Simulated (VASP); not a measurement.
Level of theory: vdW-DF-cx, VASP's PBE PAW potentials (set 64) (plane waves; VASP 6.6.1).

The input files of a VASP run:

### POSCAR
```
Cu
1
    0.0000000000     1.7906880397     1.7906880397
    1.7906880397     0.0000000000     1.7906880397
    1.7906880397     1.7906880397     0.0000000000
Cu
1
Direct
  0.0000000000   0.0000000000   0.0000000000
```

File KPOINTS:
```
k-points along high-symmetry lines
15
Line-mode
Reciprocal
  0.000000   0.000000   0.000000 ! GAMMA
  0.500000   0.000000   0.500000 ! X

  0.500000   0.000000   0.500000 ! X
  0.625000   0.250000   0.625000 ! U

  0.375000   0.375000   0.750000 ! K
  0.000000   0.000000   0.000000 ! GAMMA

  0.000000   0.000000   0.000000 ! GAMMA
  0.500000   0.500000   0.500000 ! L

  0.500000   0.500000   0.500000 ! L
  0.500000   0.250000   0.750000 ! W

  0.500000   0.250000   0.750000 ! W
  0.500000   0.000000   0.500000 ! X
```

### INCAR
```
LREAL = .FALSE.   # projection in real space or not
PREC = Accurate
NELM = 100   # most electronic steps
LORBIT = 11   # lm-projected
EDIFF = 1E-7   # SCF stop (eV)
ALGO = Normal
LASPH = .TRUE.
LCHARG = .FALSE.
SYSTEM = Cu
ISMEAR = 0   # Gaussian
LWAVE = .FALSE.
ICHARG = 11
GGA = CX
LUSE_VDW = .TRUE.
ENCUT = 520   # plane-wave cut-off (eV)
LMAXMIX = 4
SIGMA = 0.05   # width (eV)
AGGAC = 0.0
```

POTCAR, in this order: Cu (PBE.64 set). Program: vasp_std. Read from the step before: CHGCAR.

The resulting files:

File OSZICAR:
```
       N       E                     dE             d eps       ncg     rms          rms(c)
DAV:   1     0.393346987838E+02    0.39335E+02   -0.58409E+03  1668   0.212E+03
DAV:   2    -0.110081699133E+01   -0.40436E+02   -0.37947E+02  1620   0.199E+02
DAV:   3    -0.153357234664E+01   -0.43276E+00   -0.43214E+00  2009   0.290E+01
DAV:   4    -0.153631796104E+01   -0.27456E-02   -0.27453E-02  1957   0.206E+00
DAV:   5    -0.153634806258E+01   -0.30102E-04   -0.30102E-04  2047   0.170E-01
DAV:   6    -0.153634869657E+01   -0.63399E-06   -0.63388E-06  1956   0.234E-02
DAV:   7    -0.153634871053E+01   -0.13956E-07   -0.14011E-07  1926   0.290E-03
   1 F= -.15363487E+01 E0= -.15362182E+01  d E =-.261039E-03
```

### OUTCAR
```
 val. band max:        8.7643073716   @ k =   0.5000   0.4107   0.5893

 cond. band min:       8.8579064895   @ k =   0.4643   0.0000   0.4643



 k-point     1 :       0.0000    0.0000    0.0000
  band No.  band energies     occupation
      1      -1.7961      2.00000
      2       4.6438      2.00000
      3       4.6438      2.00000
      4       4.6438      2.00000
      5       5.5048      2.00000
      6       5.5048      2.00000
      7      30.6763      0.00000
      8      33.4137      0.00000
      9      33.4137      0.00000

 k-point     2 :       0.0357    0.0000    0.0357
  band No.  band energies     occupation
      1      -1.7327      2.00000
      2       4.6245      2.00000
      3       4.6591      2.00000
      4       4.6591      2.00000
      5       5.4873      2.00000
      6       5.5119      2.00000
      7      30.4555      0.00000
      8      32.7029      0.00000
      9      32.7674      0.00000

 k-point     3 :       0.0714    0.0000    0.0714
  band No.  band energies     occupation
      1      -1.5436      2.00000
      2       4.5677      2.00000
      3       4.7049      2.00000
      4       4.7049      2.00000
      5       5.4360      2.00000
      6       5.5327      2.00000
      7      29.9238      0.00000
      8      31.4220      0.00000
      9      31.4221      0.00000

 k-point     4 :       0.1071    0.0000    0.1071
  band No.  band energies     occupation
      1      -1.2320      2.00000
      2       4.4767      2.00000
      3       4.7803      2.00000
      4       4.7803      2.00000
      5       5.3558      2.00000
      6       5.5663      2.00000
      7      29.2798      0.00000
      8      30.0681      0.00000
      9      30.0684      0.00000

 k-point     5 :       0.1429    0.0000    0.1429
  band No.  band energies     occupation
      1      -0.8042      2.00000
      2       4.3568      2.00000
      3       4.8839      2.00000
      4       4.8839      2.00000
...
```

The density is held fixed in this step, so its total energy and stress have no physical meaning. Copper is a metal: the valence and conduction band edges printed above are only sampled levels of a partly filled band, not the edges of a gap. They and the occupations come from filling the k-points of the path alone, so the Fermi level must be taken from a run on a full k-mesh.

The compound is Cu in the fcc structure. It was relaxed first.
